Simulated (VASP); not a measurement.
Data:

```xyz
6
Lattice="4.4444 0.0000 0.0000 0.0000 4.4444 0.0000 0.0000 0.0000 2.8958" Properties=species:S:1:pos:R:3 pbc="T T T"
Mn     0.0000     0.0000     0.0000
Mn     2.2222     2.2222     1.4479
O      1.3552     1.3552     0.0000
O      3.0892     3.0892     0.0000
O      0.8670     3.5774     1.4479
O      3.5774     0.8670     1.4479
```

Level of theory: PBE GGA, VASP's PBE PAW potentials (set 64) (plane waves; VASP). Settings: 400 eV cut-off, 5×5×7 Γ-centred mesh, Gaussian smearing of 0.27 eV, potentials Mn_pv O.

At this cut-off the stress carries a Pulay error, which pulls relaxed volumes low. The run has a spin-polarised start. The results are for the ferromagnetic state. Other spin orders were not tried in this run.

Problem. What does the run give for the cell moment, energy per atom (σ→0), pressure, largest force, band gap (on the k-mesh) with the smallest direct gap where there is one?

Solution. 
```json
{
  "band gap (on the k-mesh)": "none (metal, semimetal or under 0.01 eV)",
  "cell_moment": "5.96 μB",
  "energy per atom (σ→0)": "-7.964 eV/atom",
  "pressure": "-7.68 GPa",
  "largest_force": "0.092 eV/Å"
}
```

Problem. Give the moment on each site (PAW-sphere projection).

Solution. 
```
site  moment (μB)
----  -----------
Mn1          2.72
Mn2          2.72
O3           0.08
O4           0.08
O5           0.08
O6           0.08
```

The structure comes from a computed database's MnO2 entry; how it stands against other phases isn't given here. The cell was not relaxed at this level. The k-mesh is coarse (spacing up to 0.31 per Å, 2π included), so the numbers may not be converged in it.
